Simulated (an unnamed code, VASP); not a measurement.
**Si2HCl (H-SiSi-Cl chair bilayer, AB): VASP beside the unnamed code**

Aim: how closely do two programs agree when they are given the same cell, functional and k mesh? The cell is taken from a series of runs on this material, whose earlier steps may have relaxed, scaled, displaced or heated it; both programs get it as it stands.

Main program and level: unnamed code; plane waves, with VASP 6.6.1 beside it; PBE with D3(BJ).

### Step 1. Starting point

The cell holds 8 atoms: 2 Cl, 4 Si and 2 H. Its edges and angles: a = 3.877 Å, b = 3.877 Å, c = 28.759 Å, α = 90.0°, β = 90.0°, γ = 120.0°. Vacuum lies along c.

Structure file:

```xyz
8
Lattice="3.8771 0.0000 0.0000 -1.9386 3.3577 0.0000 0.0000 0.0000 28.7594" Properties=species:S:1:pos:R:3
Cl    1.9386    1.1192    9.0000
Cl   -1.9386    3.3577   15.4537
Si    1.9386    1.1192   11.0711
Si    0.0000    2.2384   11.8008
Si   -1.9386    3.3577   17.5245
Si    1.9386    1.1192   18.2552
H     0.0000    2.2384   13.3023
H     1.9386    1.1192   19.7594
```

### Step 2. VASP: single point, PBE with D3(BJ)

A single point takes one fixed geometry, so differences don't come from the geometry; what else differs is listed under the comparison.

Lines of VASP's logs that name or quote its potential files are left out.

INCAR

```
SYSTEM = Si2HCl
PREC = Accurate
ENCUT = 400
EDIFF = 1E-06
NELM = 120
ISMEAR = -1
SIGMA = 0.05
LREAL = .FALSE.
ALGO = Normal
GGA = PE
IVDW = 12
NBANDS = 24
LORBIT = 11
LWAVE = .FALSE.
LCHARG = .FALSE.
ISIF = 2
LDIPOL = .TRUE.
IDIPOL = 3
DIPOL = 0.5 0.5 0.505
LVHAR = .TRUE.
LASPH = .TRUE.
GGA_COMPAT = .FALSE.
EFERMI = MIDGAP
NELMDL = -8
KPAR = 2
```

POSCAR

```
Si2HCl
1.0
    3.8771028905      0.0000000000      0.0000000000
   -1.9385514453      3.3576695963      0.0000000000
    0.0000000000      0.0000000000     28.7593684081
Cl Si H
2 4 2
Direct
    0.6666666667      0.3333333333      0.3129415039
    0.0000000000      1.0000000000      0.5373437345
    0.6666666667      0.3333333333      0.3849576247
    0.3333333334      0.6666666666      0.4103281657
    0.0000000000      1.0000000000      0.6093495189
    0.6666666667      0.3333333333      0.6347558128
    0.3333333334      0.6666666666      0.4625368813
    0.6666666667      0.3333333333      0.6870584961
```

KPOINTS

```
Automatic mesh
0
Gamma
18 18 1
0 0 0
```

PAW data sets: Cl, Si and H (PBE family, release 64).

Launch:

```bash
mpirun -np 2 vasp_std
```

Numbers of over 12 decimals in the logs are rounded to 6 here.

Log:

```text
[banner, memory and clock lines left out]
running    2 mpi-ranks, on    1 nodes
 distrk:  each k-point on    1 cores,    2 groups
 distr:  one band on    1 cores,    1 groups

 POSCAR found type information on POSCAR ClSiH
 POSCAR found :  3 types and       8 ions
 LDA part: xc-table for (Slater+PW92), standard interpolation
 POSCAR, INCAR and KPOINTS ok, starting setup
 FFT: planning ... GRIDC
 FFT: planning ... GRID_SOFT
 FFT: planning ... GRID
 WAVECAR not read
 entering main loop
       N       E                     dE             d eps       ncg     rms          rms(c)
DAV:   1     0.186845800801E+03    0.18685E+03   -0.93617E+03  1776   0.800E+02
DAV:   2    -0.773966583516E+01   -0.19459E+03   -0.18507E+03  2712   0.171E+02
DAV:   3    -0.348985297715E+02   -0.27159E+02   -0.26778E+02  2320   0.674E+01
DAV:   4    -0.357199993850E+02   -0.82147E+00   -0.81955E+00  2256   0.148E+01
DAV:   5    -0.357456371661E+02   -0.25638E-01   -0.25632E-01  2368   0.271E+00
DAV:   6    -0.357468332604E+02   -0.11961E-02   -0.11960E-02  2608   0.571E-01
DAV:   7    -0.357468553727E+02   -0.22112E-04   -0.22112E-04  2440   0.650E-02
DAV:   8    -0.357468564167E+02   -0.10440E-05   -0.10440E-05  2312   0.128E-02    0.120E+01
DAV:   9    -0.349705343529E+02    0.77632E+00   -0.54472E-01  2032   0.388E+00    0.714E+00
DAV:  10    -0.346654436876E+02    0.30509E+00   -0.10194E+00  2264   0.525E+00    0.106E+00
DAV:  11    -0.346578774340E+02    0.75663E-02   -0.11050E-01  2336   0.226E+00    0.860E-01
DAV:  12    -0.346593844434E+02   -0.15070E-02   -0.16183E-02  2320   0.615E-01    0.590E-01
DAV:  13    -0.346584287847E+02    0.95566E-03   -0.30569E-03  2336   0.409E-01    0.160E-01
DAV:  14    -0.346579670377E+02    0.46175E-03   -0.15332E-03  2424   0.277E-01    0.140E-01
[...]
DAV:  21    -0.346587044036E+02   -0.33062E-04   -0.88198E-07  1744   0.536E-03    0.615E-03
DAV:  22    -0.346587798567E+02   -0.75453E-04   -0.35818E-06  2128   0.114E-02    0.777E-03
DAV:  23    -0.346587959966E+02   -0.16140E-04   -0.23236E-06  2048   0.569E-03    0.319E-03
DAV:  24    -0.346588010186E+02   -0.50220E-05   -0.98320E-08  1696   0.168E-03    0.217E-03
DAV:  25    -0.346588147735E+02   -0.13755E-04   -0.43224E-07  1536   0.233E-03    0.127E-03
DAV:  26    -0.346588168387E+02   -0.20652E-05   -0.80864E-08  1704   0.116E-03    0.808E-04
DAV:  27    -0.346588216351E+02   -0.47965E-05   -0.20821E-07  1600   0.153E-03    0.574E-04
DAV:  28    -0.346588222772E+02   -0.64209E-06   -0.32148E-08  1720   0.730E-04
   1 F= -.35858792E+02 E0= -.35858777E+02  d E =-.303086E-04
```

Hardware: 2 MPI ranks of AMD EPYC 7R43 (Zen 3), shared host.

From OUTCAR (step 2):

```text
ion  position               nearest neighbor table
   1  0.667  0.333  0.313-   3 2.07
   2  0.000  0.000  0.537-   5 2.07
   3  0.667  0.333  0.385-   1 2.07   4 2.35   4 2.35   4 2.35
   4  0.333  0.667  0.410-   7 1.50   3 2.35   3 2.35   3 2.35
   5  0.000  0.000  0.609-   2 2.07   6 2.35   6 2.35   6 2.35
   6  0.667  0.333  0.635-   8 1.50   5 2.35   5 2.35   5 2.35
   7  0.333  0.667  0.463-   4 1.50
   8  0.667  0.333  0.687-   6 1.50

  LATTYP: Found a hexagonal cell.
 ALAT       =     3.8771028905
 C/A-ratio  =     7.4177470189

 Subroutine GETGRP returns: Found  6 space group operations
 (whereof  6 operations were pure point group operations)

The static configuration has the point symmetry C_3v.

 Found     37 irreducible k-points:

   k-points           NKPTS =     37   k-points in BZ     NKDIM =     37   number of bands    NBANDS=     24

   dimension x,y,z NGX =    28 NGY =   28 NGZ =  192
   dimension x,y,z NGXF=    56 NGYF=   56 NGZF=  384

   ENCUT  =  400.0 eV  29.40 Ry    5.42 a.u.   6.32  6.32 46.90*2*pi/ulx,y,z

   NELECT =      32.0000    total number of electrons

 k-points in reciprocal lattice and weights: Automatic mesh
   0.00000000  0.00000000  0.00000000       0.003
   0.05555556  0.00000000  0.00000000       0.019
   0.11111111  0.00000000  0.00000000       0.019
   0.16666667  0.00000000  0.00000000       0.019
   0.22222222  0.00000000  0.00000000       0.019
   0.27777778  0.00000000  0.00000000       0.019
   0.33333333  0.00000000  0.00000000       0.019
   0.38888889  0.00000000  0.00000000       0.019
   0.44444444  0.00000000  0.00000000       0.019
[...]
0.33333333  0.27777778  0.00000000       0.037
   0.33333333  0.33333333  0.00000000       0.006

 dipolmoment           0.000000      0.000000     -0.164286 electrons x Angstroem

 average (electrostatic) potential at core
       1 -96.8432       2 -98.0513       3 -90.6491       4 -90.0011       5 -91.8351
       6 -91.2032       7 -37.7641       8 -38.9326

 E-fermi :  -1.1393

 k-point     1 :       0.0000    0.0000    0.0000
  band No.  band energies     occupation
    ...
     12      -3.8179      2.00000
     13      -2.6585      2.00000
     14      -2.6585      2.00000
     15      -1.4688      1.99726
     16      -1.4688      1.99726
     17      -0.7742      0.00135
     18       0.4013      0.00000
     19       1.0652      0.00000
     20       1.0652      0.00000
     21       1.1208      0.00000
    ...

 k-point     2 :       0.0556    0.0000    0.0000
  band No.  band energies     occupation
    ...
     12      -3.8348      2.00000
     13      -2.9312      2.00000
     14      -2.7178      2.00000
     15      -1.7410      1.99999
     16      -1.5280      1.99916
     17      -0.5686      0.00002
     18       0.6070      0.00000
     19       1.0112      0.00000
     20       1.1939      0.00000
     21       1.2278      0.00000
    ...

 k-point     3 :       0.1111    0.0000    0.0000
  band No.  band energies     occupation
    ...
     12      -3.8832      2.00000
     13      -3.4795      2.00000
     14      -2.8711      2.00000
     15      -2.2883      2.00000
     16      -1.6807      1.99996
     17      -0.2606      0.00000
     18       0.8880      0.00000
     19       0.9347      0.00000
     20       1.5462      0.00000
     21       1.5506      0.00000
    ...

 Edisp (eV)   -1.19997

  Total      -0.19187    -0.19187    -0.35866     0.00000     0.00000    -0.00000
  in kB      -0.82109    -0.82109    -1.53485     0.00000     0.00000    -0.00000
  external pressure =       -1.06 kB  Pullay stress =        0.00 kB

  energy-cutoff  :      400.00
  volume of cell :      374.39
      direct lattice vectors                 reciprocal lattice vectors
     3.877102890  0.000000000  0.000000000     0.257924545  0.148912806  0.000000000
    -1.938551445  3.357669596  0.000000000     0.000000000  0.297825611  0.000000000
     0.000000000  0.000000000 28.759368408     0.000000000  0.000000000  0.034771278

 POSITION                                       TOTAL-FORCE (eV/Angst)
 -----------------------------------------------------------------------------------
      1.93855      1.11922      9.00000         0.000000     -0.000000      0.043856
      0.00000      0.00000     15.45367        -0.000000      0.000000      0.045024
      1.93855      1.11922     11.07114         0.000000     -0.000000     -0.043533
      0.00000      2.23845     11.80078        -0.000000     -0.000000      0.006615
      0.00000      0.00000     17.52451        -0.000000     -0.000000     -0.044041
      1.93855      1.11922     18.25518        -0.000000     -0.000000      0.007155
      0.00000      2.23845     13.30227        -0.000000      0.000000     -0.007430
      1.93855      1.11922     19.75937        -0.000000     -0.000000     -0.007645
 -----------------------------------------------------------------------------------
    total drift:                               -0.000000      0.000000     -0.000371

  FREE ENERGIE OF THE ION-ELECTRON SYSTEM (eV)
  ---------------------------------------------------
  free  energy   TOTEN  =       -35.8587918139 eV

  energy  without entropy=      -35.8587615053  energy(sigma->0) =      -35.85877666

 vacuum level on the upper side and lower side of the slab         2.243         4.527

 total charge
# of ion       s       p       d       tot
------------------------------------------
    1        1.605   3.525   0.000   5.130
    2        1.606   3.524   0.000   5.131
    3        0.738   0.903   0.000   1.642
    4        0.747   0.979   0.000   1.726
    5        0.738   0.904   0.000   1.642
    6        0.747   0.976   0.000   1.723
    7        0.559   0.013   0.000   0.572
    8        0.558   0.013   0.000   0.571
--------------------------------------------------
tot          7.300  10.837   0.000  18.137

[... 3 further parts left out ...]
```

[end of part 1 of 2]

[Lines on the potential files, build, host, timing and source positions are cut from VASP's logs without a mark.]

[Logs are printed without paths, hosts, clocks, repeated set-up lines and the standing remarks that a program may print on its own settings, such as how far it seeks lower states.]

[Hosts, paths, dates, database ids (printed as entryN), source tags and the programs' standing remarks are cut or masked in the printed files.]

[VASP runs that did not converge can be left out without a line of their own.]
